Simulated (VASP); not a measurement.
## LaPt3: interstitial H from one void to a neighbouring one

How hard is this move in LaPt3: interstitial H from one void to a neighbouring one? Both ends are relaxed first, then a band of images between them. The start is a cell from a database of measured crystal structures.

Main program and level: VASP 6.6.1; PBEsol; plane waves and PAW (Pt, La), in the first sound run; inputs show where later runs differ.

## Step 1: The host crystal

Symmetry: Pm-3m, No. 221, cubic system. The conventional cell has a = 4.074 Å, b = 4.074 Å, c = 4.074 Å, α = 90.00°, β = 90.00°, γ = 90.00°. Nearest to Pt lie 8 Pt at 2.88 Å and 4 La at 2.88 Å. Nearest to La lie 12 Pt at 2.88 Å. Farther neighbours are not listed.

## Step 2: Relax the host

The later steps need the crystal at this functional's own lattice; a raised cutoff keeps the stress reliable while the cell changes.

INCAR

```
SYSTEM = LaPt3
PREC = Accurate
ENCUT = 350
EDIFF = 1E-06
NELM = 120
ISMEAR = 0
SIGMA = 0.1
LREAL = .FALSE.
ALGO = Normal
GGA = PS
NBANDS = 26
LORBIT = 11
LWAVE = .FALSE.
LCHARG = .FALSE.
KPAR = 3
IBRION = 2
NSW = 40
ISIF = 3
EDIFFG = -0.02
POTIM = 0.4
```

POSCAR

```
LaPt3
1.0
    4.0745000000      0.0000000000      0.0000000000
    0.0000000000      4.0745000000      0.0000000000
    0.0000000000      0.0000000000      4.0745000000
Pt La
3 1
Direct
    0.5000000000      0.5000000000      0.0000000000
    0.5000000000      0.0000000000      0.5000000000
    0.0000000000      0.5000000000      0.5000000000
    0.0000000000      0.0000000000      0.0000000000
```

KPOINTS

```
Automatic mesh
0
Gamma
5 5 5
0 0 0
```

PAW data sets: Pt and La (PBE family, release 64).

Run with:

```sh
$ mpirun -np 3 vasp_std
```

Log:

```text
[banner, memory and clock lines left out]
running    3 mpi-ranks, on    1 nodes
 distrk:  each k-point on    1 cores,    3 groups
 distr:  one band on    1 cores,    1 groups

 POSCAR found type information on POSCAR PtLa
 POSCAR found :  2 types and       4 ions
|                                                                             |
|               ----> ADVICE to this user running VASP <----                  |
|                                                                             |
|     You enforced a specific xc type in the INCAR file but a different       |
|     [... a line on the potential file left out ...]
|     I HOPE YOU KNOW WHAT YOU ARE DOING!                                     |
|                                                                             |

 LDA part: xc-table for (Slater+PW92), standard interpolation
 POSCAR, INCAR and KPOINTS ok, starting setup
 FFT: planning ... GRIDC
 FFT: planning ... GRID_SOFT
 FFT: planning ... GRID
 WAVECAR not read
 entering main loop
       N       E                     dE             d eps       ncg     rms          rms(c)
DAV:   1     0.258308692247E+03    0.25831E+03   -0.13728E+04   576   0.174E+03
DAV:   2     0.205024263900E+02   -0.23781E+03   -0.22515E+03   562   0.310E+02
DAV:   3    -0.285778391794E+02   -0.49080E+02   -0.44751E+02   792   0.116E+02
DAV:   4    -0.330212141906E+02   -0.44434E+01   -0.42204E+01   954   0.463E+01
DAV:   5    -0.332106509109E+02   -0.18944E+00   -0.18880E+00   712   0.637E+00    0.204E+01
DAV:   6    -0.302072332089E+02    0.30034E+01   -0.63694E+01   934   0.791E+01    0.106E+01
DAV:   7    -0.294670912386E+02    0.74014E+00   -0.69706E+00   804   0.299E+01    0.573E+00
DAV:   8    -0.293655287493E+02    0.10156E+00   -0.15598E+00   850   0.117E+01    0.210E+00
DAV:   9    -0.293251836337E+02    0.40345E-01   -0.26005E-01   864   0.399E+00    0.497E-01
DAV:  10    -0.293259674654E+02   -0.78383E-03   -0.10486E-02   734   0.780E-01    0.264E-01
DAV:  11    -0.293242741034E+02    0.16934E-02   -0.78463E-03   864   0.103E+00    0.929E-02
DAV:  12    -0.293243100533E+02   -0.35950E-04   -0.56841E-04   840   0.237E-01    0.209E-02
DAV:  13    -0.293242968567E+02    0.13197E-04   -0.67543E-05   830   0.876E-02    0.703E-03
DAV:  14    -0.293242963619E+02    0.49483E-06   -0.35886E-06   616   0.138E-02
   1 F= -.29324296E+02 E0= -.29317370E+02  d E =-.293243E+02
 curvature:   0.00 expect dE= 0.000E+00 dE for cont linesearch  0.000E+00
 trial: gam= 0.00000 g(F)=  0.000E+00 g(S)=  0.928E+00 ort = 0.000E+00 (trialstep = 0.100E+01)
 search vector abs. value=  0.928E+00
 bond charge predicted
       N       E                     dE             d eps       ncg     rms          rms(c)
DAV:   1    -0.382190234705E+02   -0.88947E+01   -0.20880E+02   644   0.109E+02    0.220E+01
DAV:   2    -0.297007898287E+02    0.85182E+01   -0.34129E+01   752   0.441E+01    0.118E+01
DAV:   3    -0.292152483979E+02    0.48554E+00   -0.66216E+00   858   0.305E+01    0.711E+00
DAV:   4    -0.291719642134E+02    0.43284E-01   -0.61388E-01   898   0.765E+00    0.349E+00
DAV:   5    -0.291797314162E+02   -0.77672E-02   -0.70692E-02   850   0.127E+00    0.697E-01
DAV:   6    -0.291824969491E+02   -0.27655E-02   -0.14013E-02   838   0.639E-01    0.233E-01
DAV:   7    -0.291826762834E+02   -0.17933E-03   -0.48822E-03   894   0.483E-01    0.159E-01
DAV:   8    -0.291824310075E+02    0.24528E-03   -0.16440E-03   836   0.249E-01    0.293E-02
DAV:   9    -0.291824443491E+02   -0.13342E-04   -0.12466E-04   886   0.855E-02    0.169E-02
DAV:  10    -0.291824466765E+02   -0.23275E-05   -0.63392E-06   744   0.185E-02    0.678E-03
DAV:  11    -0.291824477628E+02   -0.10862E-05   -0.23199E-06   498   0.120E-02    0.175E-03
DAV:  12    -0.291824480029E+02   -0.24017E-06   -0.63621E-07   330   0.120E-02
   2 F= -.29182448E+02 E0= -.29175228E+02  d E =0.141848E+00
[...]
3 F= -.29501821E+02 E0= -.29494853E+02  d E =-.177525E+00
 curvature:  -0.23 expect dE=-0.943E-04 dE for cont linesearch -0.943E-04
 ZBRENT: interpolating
 opt :   0.4016  next Energy=   -29.501903 (dE=-0.178E+00)
 bond charge predicted
       N       E                     dE             d eps       ncg     rms          rms(c)
DAV:   1    -0.295026611205E+02   -0.84091E-03   -0.15143E-02   636   0.944E-01    0.183E-01
DAV:   2    -0.295020159796E+02    0.64514E-03   -0.39029E-03   726   0.428E-01    0.818E-02
DAV:   3    -0.295019225305E+02    0.93449E-04   -0.38473E-04   834   0.202E-01    0.340E-02
DAV:   4    -0.295019107778E+02    0.11753E-04   -0.11688E-04   786   0.106E-01    0.104E-02
DAV:   5    -0.295019120463E+02   -0.12685E-05   -0.15877E-05   872   0.357E-02    0.813E-03
DAV:   6    -0.295019134121E+02   -0.13659E-05   -0.86090E-07   410   0.602E-03    0.248E-03
DAV:   7    -0.295019139356E+02   -0.52345E-06   -0.33171E-07   360   0.617E-03
   4 F= -.29501914E+02 E0= -.29494946E+02  d E =-.177618E+00
 curvature:  -0.20 expect dE=-0.120E-05 dE for cont linesearch -0.120E-05
 trial: gam= 0.00000 g(F)=  0.145E-63 g(S)=  0.599E-05 ort =-0.236E-02 (trialstep = 0.880E+00)
 search vector abs. value=  0.599E-05
 reached required accuracy - stopping structural energy minimisation
```

The job ended after 10 s (3 MPI ranks of Intel Xeon 6975P-C (Granite Rapids), shared host; peak memory 0.49 GiB; 30 s of CPU time).

Lines that name or quote the potential files are left out of all logs, and their timing lines are given in words.

From OUTCAR (step 2):

```text
ion  position               nearest neighbor table
   1  0.500  0.500  0.000-   2 2.88   3 2.88   4 2.88   2 2.88   3 2.88   2 2.88   4 2.88   2 2.88
                             3 2.88   4 2.88   3 2.88   4 2.88
   2  0.500  0.000  0.500-   1 2.88   3 2.88   4 2.88   1 2.88   4 2.88   1 2.88   3 2.88   1 2.88
                             3 2.88   4 2.88   4 2.88   3 2.88
   3  0.000  0.500  0.500-   1 2.88   2 2.88   4 2.88   1 2.88   4 2.88   2 2.88   4 2.88   4 2.88
                             1 2.88   2 2.88   1 2.88   2 2.88
   4  0.000  0.000  0.000-   1 2.88   2 2.88   3 2.88   2 2.88   3 2.88   1 2.88   3 2.88   3 2.88
                             1 2.88   2 2.88   2 2.88   1 2.88

  LATTYP: Found a simple cubic cell.
 ALAT       =     4.0745000000

 Subroutine GETGRP returns: Found 48 space group operations
 (whereof 48 operations were pure point group operations)

The static configuration has the point symmetry O_h .

 Found     10 irreducible k-points:

   k-points           NKPTS =     10   k-points in BZ     NKDIM =     10   number of bands    NBANDS=     26

   dimension x,y,z NGX =    28 NGY =   28 NGZ =   28
   dimension x,y,z NGXF=    56 NGYF=   56 NGZF=   56

   ENCUT  =  350.0 eV  25.72 Ry    5.07 a.u.   6.22  6.22  6.22*2*pi/ulx,y,z

   NELECT =      41.0000    total number of electrons

 k-points in reciprocal lattice and weights: Automatic mesh
   0.00000000  0.00000000  0.00000000       0.008
   0.20000000  0.00000000  0.00000000       0.048
   0.40000000  0.00000000  0.00000000       0.048
   0.20000000  0.20000000  0.00000000       0.096
   0.40000000  0.20000000  0.00000000       0.192
   0.40000000  0.40000000  0.00000000       0.096
   0.20000000  0.20000000  0.20000000       0.064
   0.40000000  0.20000000  0.20000000       0.192
   0.40000000  0.40000000  0.20000000       0.192
   0.40000000  0.40000000  0.40000000       0.064

 average (electrostatic) potential at core
       1 -62.8674       2 -62.8674       3 -62.8674       4 -91.5745

 E-fermi :  10.4415

 k-point     1 :       0.0000    0.0000    0.0000
  band No.  band energies     occupation
    ...
     13       7.8254      2.00000
     14       7.8254      2.00000
     15       9.3693      2.00000
     16       9.3693      2.00000
     17      10.1707      1.99987
     18      10.6288      0.00810
     19      10.6288      0.00810
     20      10.6288      0.00810
     21      13.1417      0.00000
     22      13.1417      0.00000
    ...

 k-point     2 :       0.2000    0.0000    0.0000
  band No.  band energies     occupation
    ...
     15       9.0862      2.00000
     16       9.3247      2.00000
     17       9.6500      2.00000
     18       9.6500      2.00000
     19       9.8092      2.00000
     20      10.6300      0.00768
     21      11.0579      0.00000
     22      13.3606      0.00000
     23      13.3606      0.00000
     24      13.9410      0.00000
    ...

 k-point     3 :       0.4000    0.0000    0.0000
  band No.  band energies     occupation
    ...
     16       8.5536      2.00000
     17       8.5536      2.00000
     18       8.5820      2.00000
     19       8.8894      2.00000
     20       9.5381      2.00000
     21      10.6315      0.00723
     22      12.7493      0.00000
     23      12.7493      0.00000
     24      13.8219      0.00000
     25      13.9120      0.00000
    ...

  Total       -0.0143891     -0.0143891     -0.0143891      0.0000000      0.0000000      0.0000000
  in kB       -0.3193380     -0.3193380     -0.3193380      0.0000000      0.0000000      0.0000000
  external PRESSURE =      -0.3193380 kB  Pullay stress =       0.0000000 kB

  energy-cutoff  :      350.00
  volume of cell :       72.19
      direct lattice vectors                 reciprocal lattice vectors
     4.163876576  0.000000000 -0.000000000     0.240160817 -0.000000000 -0.000000000
     0.000000000  4.163876576 -0.000000000    -0.000000000  0.240160817 -0.000000000
     0.000000000  0.000000000  4.163876576     0.000000000  0.000000000  0.240160817

 POSITION                                       TOTAL-FORCE (eV/Angst)
 -----------------------------------------------------------------------------------
      2.08194      2.08194     -0.00000        -0.000000     -0.000000      0.000000
      2.08194      0.00000      2.08194        -0.000000      0.000000      0.000000
      0.00000      2.08194      2.08194         0.000000      0.000000      0.000000
      0.00000      0.00000      0.00000        -0.000000     -0.000000      0.000000
 -----------------------------------------------------------------------------------
    total drift:                                0.000000      0.000000      0.000000

  FREE ENERGIE OF THE ION-ELECTRON SYSTEM (eV)
  ---------------------------------------------------
  free  energy   TOTEN  =       -29.5019139356 eV

  energy  without entropy=      -29.4879786245  energy(sigma->0) =      -29.49494628

 reached required accuracy - stopping structural energy minimisation

 total charge
# of ion       s       p       d       f       tot
--------------------------------------------------
    1        0.665   0.423   8.147   0.000   9.234
    2        0.665   0.423   8.147   0.000   9.234
    3        0.665   0.423   8.147   0.000   9.234
    4        2.093   5.597   0.937   0.274   8.901
--------------------------------------------------
tot          4.087   6.865  25.378   0.274  36.604

[... 3 further parts left out ...]
```

CONTCAR:

```
LaPt3
   1.00000000000000
     4.1638765755365439    0.0000000000000000   -0.0000000000000000
     0.0000000000000000    4.1638765755365439   -0.0000000000000000
     0.0000000000000000    0.0000000000000000    4.1638765755365439
  Pt              La
     3     1
Direct
     0.5000000000000000    0.5000000000000000    0.0000000000000000
     0.5000000000000000    0.0000000000000000    0.5000000000000000
     0.0000000000000000    0.5000000000000000    0.5000000000000000
     0.0000000000000000    0.0000000000000000    0.0000000000000000
```

This run has no spin polarisation. Its electron count is odd, so without a moment it is a metal by construction. The k-mesh is coarse for a metal. The PAW data sets were made with PBE, which is usual practice but a small mismatch for other functionals. The run keeps the 48 symmetry operations of its start, so it cannot find a distortion of lower symmetry.

Relaxation path:

```csv
step,energy less that of the first step (eV),largest force (eV/Å),pressure (GPa),volume (Å³)
1,0.0000,0.0000,13.41,67.64
2,0.1418,0.0000,-12.95,79.34
3,-0.1775,0.0000,-0.26,72.29
4,-0.1776,0.0000,-0.03,72.19
```

```csv
"conventional cell, symmetrised",before,after,change
a (Å),4.074,4.164,+2.2 %
b (Å),4.074,4.164,+2.2 %
c (Å),4.074,4.164,+2.2 %
volume (Å³/atom),16.91,18.05,+6.7 %
```

The relaxed structure:

```xyz
4
Lattice="4.1639 0.0000 0.0000 0.0000 4.1639 0.0000 0.0000 0.0000 4.1639" Properties=species:S:1:pos:R:3 pbc="T T T"
Pt    2.0819    2.0819    0.0000
Pt    2.0819    0.0000    2.0819
Pt    0.0000    2.0819    2.0819
La    0.0000    0.0000    0.0000
```

Numbers from this step:

```
electronic cycles       : 43
electrons               : 41
free energy (TOTEN)     : -29.50 eV
energy at zero smearing : -29.49 eV
Fermi energy            : 10.44 eV
metallic                : yes
```

The run ended after 4 ionic steps, 0.178 eV below its first step, once forces and stress met EDIFFG = -0.02.

## Step 3: Relax the host again, on a new basis

The volume changed by more than 5 %, so the plane waves of the start no longer fit; a second relaxation removes that error.

Changes to INCAR since step 2:

```diff
@@ -16,3 +16,3 @@
 IBRION = 2
-NSW = 40
+NSW = 30
 ISIF = 3
```

POSCAR

```
LaPt3
1.0
    4.1638765755      0.0000000000      0.0000000000
    0.0000000000      4.1638765755      0.0000000000
    0.0000000000      0.0000000000      4.1638765755
Pt La
3 1
Direct
    0.5000000000      0.5000000000      0.0000000000
    0.5000000000      0.0000000000      0.5000000000
    0.0000000000      0.5000000000      0.5000000000
    0.0000000000      0.0000000000      0.0000000000
```

KPOINTS is that of step 2.

Run with:

```sh
$ mpirun -np 3 vasp_std
```

Log:

```text
[banner, memory and clock lines left out]
running    3 mpi-ranks, on    1 nodes
 distrk:  each k-point on    1 cores,    3 groups
 distr:  one band on    1 cores,    1 groups

 POSCAR found type information on POSCAR PtLa
 POSCAR found :  2 types and       4 ions
 [... a notice as in an earlier step ...]

 LDA part: xc-table for (Slater+PW92), standard interpolation
 POSCAR, INCAR and KPOINTS ok, starting setup
 FFT: planning ... GRIDC
 FFT: planning ... GRID_SOFT
 FFT: planning ... GRID
 WAVECAR not read
 entering main loop
       N       E                     dE             d eps       ncg     rms          rms(c)
DAV:   1     0.255300089589E+03    0.25530E+03   -0.13233E+04   576   0.167E+03
DAV:   2     0.200735030204E+02   -0.23523E+03   -0.22367E+03   594   0.298E+02
DAV:   3    -0.283723640107E+02   -0.48446E+02   -0.44696E+02   838   0.113E+02
DAV:   4    -0.328923580567E+02   -0.45200E+01   -0.43936E+01   932   0.438E+01
DAV:   5    -0.330998795127E+02   -0.20752E+00   -0.20604E+00   784   0.619E+00    0.178E+01
DAV:   6    -0.303254319146E+02    0.27744E+01   -0.61521E+01   910   0.725E+01    0.945E+00
DAV:   7    -0.296707679877E+02    0.65466E+00   -0.73106E+00   796   0.305E+01    0.468E+00
DAV:   8    -0.295424924571E+02    0.12828E+00   -0.12616E+00   828   0.988E+00    0.204E+00
DAV:   9    -0.295188616798E+02    0.23631E-01   -0.16889E-01   798   0.260E+00    0.432E-01
DAV:  10    -0.295197265383E+02   -0.86486E-03   -0.11693E-02   840   0.796E-01    0.232E-01
DAV:  11    -0.295182510564E+02    0.14755E-02   -0.81212E-03   856   0.999E-01    0.760E-02
DAV:  12    -0.295182861202E+02   -0.35064E-04   -0.40404E-04   838   0.158E-01    0.151E-02
DAV:  13    -0.295182826192E+02    0.35010E-05   -0.26074E-05   864   0.473E-02    0.765E-03
DAV:  14    -0.295182808022E+02    0.18170E-05   -0.30818E-06   542   0.193E-02    0.241E-03
DAV:  15    -0.295182806146E+02    0.18753E-06   -0.16699E-06   504   0.117E-02
   1 F= -.29518281E+02 E0= -.29511318E+02  d E =-.295183E+02
 curvature:   0.00 expect dE= 0.000E+00 dE for cont linesearch  0.000E+00
 trial: gam= 0.00000 g(F)=  0.000E+00 g(S)=  0.386E-04 ort = 0.000E+00 (trialstep = 0.100E+01)
 search vector abs. value=  0.386E-04
 reached required accuracy - stopping structural energy minimisation
```

The job ended after 3.8 s (3 MPI ranks; peak memory 0.47 GiB; 9.8 s of CPU time).

Parts of OUTCAR (step 3):

```text
  LATTYP: Found a simple cubic cell.
 ALAT       =     4.1638765755

The static configuration has the point symmetry O_h .

 Found     10 irreducible k-points:

   ENCUT  =  350.0 eV  25.72 Ry    5.07 a.u.   6.35  6.35  6.35*2*pi/ulx,y,z

   NELECT =      41.0000    total number of electrons

 E-fermi :  10.4414

 k-point     1 :       0.0000    0.0000    0.0000
  band No.  band energies     occupation
    ...
     13       7.8251      2.00000
     14       7.8251      2.00000
     15       9.3683      2.00000
     16       9.3683      2.00000
     17      10.1706      1.99987
     18      10.6287      0.00808
     19      10.6287      0.00808
     20      10.6287      0.00808
     21      13.1417      0.00000
     22      13.1417      0.00000
    ...

 k-point     2 :       0.2000    0.0000    0.0000
  band No.  band energies     occupation
    ...
     15       9.0855      2.00000
     16       9.3237      2.00000
     17       9.6492      2.00000
     18       9.6492      2.00000
     19       9.8082      2.00000
     20      10.6295      0.00782
     21      11.0581      0.00000
     22      13.3602      0.00000
     23      13.3602      0.00000
     24      13.9401      0.00000
    ...

  Total        0.0365312      0.0365312      0.0365312     -0.0000000      0.0000000     -0.0000000
  in kB        0.8107396      0.8107396      0.8107396     -0.0000000      0.0000000     -0.0000000
  external PRESSURE =       0.8107396 kB  Pullay stress =       0.0000000 kB

  energy-cutoff  :      350.00
  volume of cell :       72.19
      direct lattice vectors                 reciprocal lattice vectors
     4.163876575  0.000000000  0.000000000     0.240160817  0.000000000  0.000000000
     0.000000000  4.163876575  0.000000000     0.000000000  0.240160817  0.000000000
     0.000000000  0.000000000  4.163876575     0.000000000  0.000000000  0.240160817

 POSITION                                       TOTAL-FORCE (eV/Angst)
 -----------------------------------------------------------------------------------
      2.08194      2.08194      0.00000         0.000000      0.000000      0.000000
      2.08194      0.00000      2.08194         0.000000      0.000000      0.000000
      0.00000      2.08194      2.08194         0.000000      0.000000      0.000000
      0.00000      0.00000      0.00000         0.000000      0.000000      0.000000
 -----------------------------------------------------------------------------------
    total drift:                                0.000000      0.000000      0.000000

  FREE ENERGIE OF THE ION-ELECTRON SYSTEM (eV)
  ---------------------------------------------------
  free  energy   TOTEN  =       -29.5182806146 eV

  energy  without entropy=      -29.5043562775  energy(sigma->0) =      -29.51131845

 total charge
# of ion       s       p       d       f       tot
--------------------------------------------------
    1        0.665   0.423   8.148   0.000   9.236
    2        0.665   0.423   8.148   0.000   9.236
    3        0.665   0.423   8.148   0.000   9.236
    4        2.093   5.597   0.937   0.275   8.902
--------------------------------------------------
tot          4.087   6.865  25.381   0.275  36.608

[... 5 parts as in an earlier step ...]

[... 6 further parts left out ...]
```

Little changed from the start: no atom moved by 0.005 Å and no cell edge by 0.1 %.

Numbers from this step:

- electronic cycles: 15
- free energy (TOTEN): -29.52 eV
- energy at zero smearing: -29.51 eV

The start already met the threshold, so nothing moved.

[end of part 1 of 4]

[Lines on the potential files, build, host, timing and source positions are cut from VASP's logs without a mark.]

[Logs are printed without paths, hosts, clocks, repeated set-up lines and the standing remarks that a program may print on its own settings, such as how far it seeks lower states.]

[Hosts, paths, dates, database ids (printed as entryN), source tags and the programs' standing remarks are cut or masked in the printed files.]

[Runs that stopped without an error message from VASP are left out.]
